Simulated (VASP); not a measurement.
Computed with vdW-DF-cx, VASP's PBE PAW potentials (set 64) (plane waves; VASP 6.6.1).

VASP input:

### KPOINTS
```
Automatic mesh
0
Gamma
6 6 3
0 0 0
```

**INCAR**
```
AGGAC = 0.0
ALGO = Normal
EDIFF = 1E-7
EDIFFG = -0.01
ENCUT = 520
GGA = CX
IBRION = 2
ISIF = 4
ISMEAR = 0
LASPH = .TRUE.
LCHARG = .FALSE.
LMAXMIX = 4
LREAL = .FALSE.
LUSE_VDW = .TRUE.
LWAVE = .FALSE.
NELM = 100
NSW = 30
PREC = Accurate
SIGMA = 0.05
SYSTEM = PbI2
```

**POSCAR**
```
PbI2
1
    2.2888433666    -3.9643931590     0.0000000000
    2.2888433666     3.9643931590     0.0000000000
    0.0000000000     0.0000000000     7.0950265545
Pb I
1 2
Direct
  0.0000000000   0.0000000000   0.0000000000
  0.3333330000   0.6666670000   0.2690271980
  0.6666670000   0.3333330000   0.7309728020
```

POTCAR, in this order: Pb_d I (PBE.64 set). Program: vasp_std.

Output of the run:

OUTCAR:
```
 ion  position               nearest neighbor table
   1  0.000  0.000  0.000-   2 3.26   3 3.26   3 3.26   2 3.26   3 3.26   2 3.26
   2  0.333  0.667  0.269-   1 3.26   1 3.26   1 3.26
   3  0.667  0.333  0.731-   1 3.26   1 3.26   1 3.26
  LATTYP: Found a hexagonal cell.
 ALAT       =     4.5776868696
 C/A-ratio  =     1.5499152206
 Subroutine PRICEL returns:
 Original cell was already a primitive cell.
 Subroutine GETGRP returns: Found 12 space group operations
The static configuration has the point symmetry D_3d.
The dynamic configuration has the point symmetry D_3d.
 Subroutine INISYM returns: Found 12 space group operations
 Subroutine IBZKPT returns following result:
 Found     17 irreducible k-points:

 Following reciprocal coordinates:
            Coordinates               Weight
  0.000000  0.000000  0.000000      1.000000
  0.166667  0.000000  0.000000      6.000000
  0.333333  0.000000  0.000000      6.000000
  0.500000  0.000000  0.000000      3.000000
  0.166667  0.166667  0.000000      6.000000
  0.333333  0.166667  0.000000     12.000000
  0.333333  0.333333  0.000000      2.000000
...
```

### OSZICAR
```
       N       E                     dE             d eps       ncg     rms          rms(c)
DAV:   1     0.238111657995E+03    0.23811E+03   -0.11716E+04   612   0.136E+03
DAV:   2     0.196989374249E+02   -0.21841E+03   -0.21230E+03   724   0.324E+02
DAV:   3    -0.107169928905E+01   -0.20771E+02   -0.20245E+02   812   0.106E+02
DAV:   4    -0.180517406512E+01   -0.73347E+00   -0.73227E+00   862   0.243E+01
DAV:   5    -0.181633923409E+01   -0.11165E-01   -0.11163E-01   718   0.250E+00    0.332E+00
DAV:   6    -0.162741379069E+01    0.18893E+00   -0.51380E-01   782   0.505E+00    0.222E+00
DAV:   7    -0.162475970820E+01    0.26541E-02   -0.17177E-01   718   0.215E+00    0.100E+00
DAV:   8    -0.162779790266E+01   -0.30382E-02   -0.21196E-02   638   0.139E+00    0.207E-01
DAV:   9    -0.162799639759E+01   -0.19849E-03   -0.30716E-03   662   0.435E-01    0.867E-02
DAV:  10    -0.162815575065E+01   -0.15935E-03   -0.41304E-04   652   0.160E-01    0.277E-02
DAV:  11    -0.162818327810E+01   -0.27527E-04   -0.56937E-05   670   0.486E-02    0.114E-02
DAV:  12    -0.162818540710E+01   -0.21290E-05   -0.92687E-06   736   0.195E-02    0.456E-03
DAV:  13    -0.162818559459E+01   -0.18749E-06   -0.87015E-07   680   0.596E-03    0.151E-03
DAV:  14    -0.162818571897E+01   -0.12438E-06   -0.36092E-07   520   0.378E-03    0.916E-04
DAV:  15    -0.162818578612E+01   -0.67151E-07   -0.44011E-08   416   0.140E-03
   1 F= -.16281858E+01 E0= -.16281858E+01  d E =-.162819E+01
       N       E                     dE             d eps       ncg     rms          rms(c)
DAV:   1    -0.162942690215E+01   -0.12412E-02   -0.62167E-02   614   0.104E+00    0.896E-02
DAV:   2    -0.162964969390E+01   -0.22279E-03   -0.25274E-03   646   0.293E-01    0.301E-02
DAV:   3    -0.162964678094E+01    0.29130E-05   -0.54908E-05   728   0.582E-02    0.248E-02
DAV:   4    -0.162964511573E+01    0.16652E-05   -0.74718E-06   696   0.184E-02    0.115E-02
DAV:   5    -0.162964533710E+01   -0.22137E-06   -0.17011E-06   658   0.921E-03    0.208E-03
DAV:   6    -0.162964549874E+01   -0.16164E-06   -0.15977E-07   400   0.354E-03    0.119E-03
DAV:   7    -0.162964554600E+01   -0.47254E-07   -0.43947E-08   318   0.241E-03
   2 F= -.16296455E+01 E0= -.16296455E+01  d E =-.145976E-02
       N       E                     dE             d eps       ncg     rms          rms(c)
DAV:   1    -0.163033775952E+01   -0.69226E-03   -0.55970E-01   612   0.312E+00    0.272E-01
DAV:   2    -0.163233635399E+01   -0.19986E-02   -0.22667E-02   642   0.875E-01    0.881E-02
DAV:   3    -0.163230991324E+01    0.26441E-04   -0.49648E-04   740   0.178E-01    0.720E-02
DAV:   4    -0.163229151662E+01    0.18397E-04   -0.66770E-05   668   0.549E-02    0.339E-02
DAV:   5    -0.163229150922E+01    0.74001E-08   -0.15427E-05   664   0.276E-02    0.609E-03
DAV:   6    -0.163229215648E+01   -0.64726E-06   -0.17018E-06   778   0.103E-02    0.512E-03
DAV:   7    -0.163229230705E+01   -0.15057E-06   -0.93035E-08   394   0.240E-03    0.183E-03
DAV:   8    -0.163229237372E+01   -0.66671E-07   -0.84820E-08   408   0.270E-03
   3 F= -.16322924E+01 E0= -.16322924E+01  d E =-.410659E-02
       N       E                     dE             d eps       ncg     rms          rms(c)
DAV:   1    -0.162200099380E+01    0.10291E-01   -0.22379E+00   612   0.626E+00    0.556E-01
DAV:   2    -0.163002489939E+01   -0.80239E-02   -0.90889E-02   658   0.174E+00    0.170E-01
DAV:   3    -0.162991114777E+01    0.11375E-03   -0.18896E-03   730   0.346E-01    0.138E-01
DAV:   4    -0.162983230247E+01    0.78845E-04   -0.27112E-04   662   0.111E-01    0.656E-02
DAV:   5    -0.162983094320E+01    0.13593E-05   -0.61194E-05   652   0.546E-02    0.123E-02
DAV:   6    -0.162983264489E+01   -0.17017E-05   -0.59965E-06   780   0.201E-02    0.886E-03
DAV:   7    -0.162983316533E+01   -0.52044E-06   -0.47988E-07   632   0.517E-03    0.318E-03
DAV:   8    -0.162983333283E+01   -0.16751E-06   -0.26396E-07   558   0.337E-03    0.595E-04
DAV:   9    -0.162983337016E+01   -0.37322E-07   -0.54133E-08   354   0.163E-03
   4 F= -.16298334E+01 E0= -.16298334E+01  d E =-.164758E-02
       N       E                     dE             d eps       ncg     rms          rms(c)
DAV:   1    -0.162826932348E+01    0.15640E-02   -0.12135E+00   612   0.461E+00    0.398E-01
DAV:   2    -0.163279629816E+01   -0.45270E-02   -0.51076E-02   672   0.131E+00    0.134E-01
DAV:   3    -0.163270923419E+01    0.87064E-04   -0.10386E-03   708   0.248E-01    0.113E-01
DAV:   4    -0.163266469323E+01    0.44541E-04   -0.15028E-04   678   0.790E-02    0.518E-02
DAV:   5    -0.163265923142E+01    0.54618E-05   -0.33659E-05   690   0.417E-02    0.103E-02
DAV:   6    -0.163265919500E+01    0.36413E-07   -0.50163E-06   760   0.169E-02    0.890E-03
DAV:   7    -0.163265918961E+01    0.53924E-08   -0.25199E-07   606   0.381E-03
   5 F= -.16326592E+01 E0= -.16326592E+01  d E =-.447340E-02
       N       E                     dE             d eps       ncg     rms          rms(c)
DAV:   1    -0.163382753882E+01   -0.11683E-02   -0.63936E-02   616   0.179E+00    0.169E-01
DAV:   2    -0.163325527356E+01    0.57227E-03   -0.24806E-03   776   0.508E-01    0.959E-02
DAV:   3    -0.163293488345E+01    0.32039E-03   -0.43802E-04   698   0.232E-01    0.425E-02
DAV:   4    -0.163290155755E+01    0.33326E-04   -0.11200E-04   862   0.117E-01    0.947E-03
DAV:   5    -0.163290269988E+01   -0.11423E-05   -0.86943E-06   876   0.267E-02    0.533E-03
DAV:   6    -0.163290331491E+01   -0.61503E-06   -0.64012E-07   628   0.620E-03    0.193E-03
DAV:   7    -0.163290357011E+01   -0.25520E-06   -0.23722E-07   522   0.333E-03    0.755E-04
DAV:   8    -0.163290362139E+01   -0.51287E-07   -0.45846E-08   364   0.161E-03
   6 F= -.16329036E+01 E0= -.16329036E+01  d E =-.244432E-03
       N       E                     dE             d eps       ncg     rms          rms(c)
DAV:   1    -0.163994734360E+01   -0.70438E-02   -0.46439E-01   616   0.481E+00    0.455E-01
DAV:   2    -0.163575158646E+01    0.41958E-02   -0.17941E-02   672   0.123E+00    0.258E-01
DAV:   3    -0.163346882048E+01    0.22828E-02   -0.31725E-03   708   0.513E-01    0.117E-01
DAV:   4    -0.163319140040E+01    0.27742E-03   -0.71704E-04   824   0.304E-01    0.259E-02
DAV:   5    -0.163320080483E+01   -0.94044E-05   -0.77898E-05   832   0.748E-02    0.151E-02
DAV:   6    -0.163320517485E+01   -0.43700E-05   -0.43533E-06   654   0.164E-02    0.576E-03
DAV:   7    -0.163320724517E+01   -0.20703E-05   -0.20991E-06   662   0.914E-03    0.218E-03
DAV:   8    -0.163320754259E+01   -0.29741E-06   -0.28706E-07   572   0.362E-03    0.733E-04
DAV:   9    -0.163320762275E+01   -0.80159E-07   -0.11768E-07   484   0.224E-03
   7 F= -.16332076E+01 E0= -.16332076E+01  d E =-.548433E-03
```

### OUTCAR
```
------------------------ aborting loop because EDIFF is reached ----------------------------------------
  FORCE on cell =-STRESS in cart. coord.  units (eV):
  Direction    XX          YY          ZZ          XY          YZ          ZX
  --------------------------------------------------------------------------------------
  Total       -0.2640004     -0.2640004     -0.2629278      0.0000000      0.0000000      0.0000000
  in kB       -3.2850220     -3.2850222     -3.2716757      0.0000000      0.0000000      0.0000000
  external PRESSURE =      -3.2805733 kB  Pullay stress =       0.0000000 kB
  volume of cell :      128.76
      direct lattice vectors                 reciprocal lattice vectors
     2.277905881 -3.945448847  0.000000000     0.219499850 -0.126728294 -0.000000000
     2.277905881  3.945448847 -0.000000000     0.219499850  0.126728294  0.000000000
    -0.000000000 -0.000000000  7.163324475    -0.000000000  0.000000000  0.139599986
  FREE ENERGIE OF THE ION-ELECTRON SYSTEM (eV)
  ---------------------------------------------------
  free  energy   TOTEN  =        -1.6332076227 eV

  energy  without entropy=       -1.6332076227  energy(sigma->0) =       -1.63320762

 reached required accuracy - stopping structural energy minimisation
```
(Selected blocks of OUTCAR.)

### CONTCAR
```
PbI2
   1.00000000000000
     2.2779058810151662   -3.9454488471537372    0.0000000000000001
     2.2779058810151662    3.9454488471537372   -0.0000000000000000
    -0.0000000000000000   -0.0000000000000001    7.1633244754415637
  Pb              I
     1     2
Direct
     0.0000000000000000    0.0000000000000000    1.0000000000000000
     0.3333330000000032    0.6666669999999968    0.2636178419812235
     0.6666669999999968    0.3333330000000032    0.7363821580187767
```

**OUTCAR**
```
 val. band max:        2.2371030630   @ k =   0.1667   0.0000   0.3333

 cond. band min:       4.6198823095   @ k =   0.0000   0.0000   0.3333


 Fermi energy:         2.5127349453

 k-point     1 :       0.0000    0.0000    0.0000
  band No.  band energies     occupation
      1     -13.7506      2.00000
      2     -13.7506      2.00000
      3     -13.7361      2.00000
      4     -13.7297      2.00000
      5     -13.7297      2.00000
      6      -9.7967      2.00000
      7      -9.1185      2.00000
      8      -4.6330      2.00000
      9       1.2279      2.00000
     10       1.3941      2.00000
     11       1.3942      2.00000
     12       1.5003      2.00000
     13       1.5003      2.00000
     14       1.5666      2.00000
     15       4.8017      0.00000
     16       5.6472      0.00000
     17       5.6472      0.00000
     18       8.6549      0.00000

 k-point     2 :       0.1667    0.0000    0.0000
  band No.  band energies     occupation
      1     -13.7593      2.00000
      2     -13.7470      2.00000
      3     -13.7339      2.00000
      4     -13.7312      2.00000
      5     -13.7286      2.00000
      6      -9.6763      2.00000
      7      -9.0625      2.00000
      8      -4.7051      2.00000
      9       0.2248      2.00000
     10       0.8125      2.00000
     11       0.9823      2.00000
     12       1.6533      2.00000
     13       1.6668      2.00000
     14       2.0999      2.00000
     15       5.1311      0.00000
     16       5.5621      0.00000
     17       5.8049      0.00000
     18       8.7412      0.00000

 k-point     3 :       0.3333    0.0000    0.0000
  band No.  band energies     occupation
      1     -13.7786      2.00000
      2     -13.7432      2.00000
      3     -13.7371      2.00000
      4     -13.7247      2.00000
      5     -13.7231      2.00000
      6      -9.3828      2.00000
      7      -8.9732      2.00000
      8      -4.9305      2.00000
      9      -0.4009      2.00000
...
```

Unless said otherwise, spin-orbit coupling is left out, though it shifts the bands of the heavy elements here.

The compound is PbI2 in the 1T layered structure. This cell is one point of a volume scan, at 1.03 of the reference volume. Symmetry was kept, so distortions that lower it aren't found.
